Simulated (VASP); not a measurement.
A run of VASP 6.6.1 is set up as follows.

File INCAR:

```
SYSTEM = CoS
PREC = Accurate ; ENCUT = 520
EDIFF = 1E-7 ; ISMEAR = 0
SIGMA = 0.05 ; LREAL = .False.
LASPH = .True. ; NELM = 150
ALGO = Normal ; ISIF = 2
LWAVE = .False. ; LCHARG = .False.
ISPIN = 2 ; MAGMOM = 0 0
LORBIT = 11 ; LMAXMIX = 4
LDAU = .True. ; LDAUTYPE = 2
LDAUL = 2 -1 ; LDAUU = 5 0
LDAUJ = 0 0 ; LDAUPRINT = 1
GGA = CA
```

File KPOINTS:

```
regular mesh
0
Gamma
  6 6 6
  0 0 0
```

The input POSCAR:

```
CoS
1.0
    3.1097975700      0.0000000000      0.0000000000
    0.0000000000      3.1097975700      0.0000000000
    0.0000000000      0.0000000000      3.1097975700
Co S
1 1
Direct
    0.0000000000      0.0000000000      0.0000000000
    0.5000000000      0.5000000000      0.5000000000
```

Potentials or basis: VASP PAW LDA potentials, release 64 (Co, S).

The run is started by

```sh
$ cat potpaw_LDA.64/Co/POTCAR potpaw_LDA.64/S/POTCAR > POTCAR
$ mpirun -np 1 vasp_std > vasp.out
```

Task: What does it give for the pressure?

Result: -31.0 GPa.

Task: Estimate the band gap on the k mesh.

Result: None (metal or under the smearing width).

Task: What does it give for the net moment?

Result: 0.00 μB per cell.

Eigenvalues of the final occupation matrices:
```
    site  spin  trace               eigenvalues
site 1 d     1   3.77  0.65 0.65 0.65 0.92 0.92
site 1 d     2   3.77  0.65 0.65 0.65 0.92 0.92
```

Caveat: the pressure on the cell as given is tens of GPa.

Timing: the LDA+U single point behind this (2 atoms in its input) took 6.9 s of wall time on one MPI rank of Intel Xeon 6975P-C (Granite Rapids). The host was shared, so the time is rough.
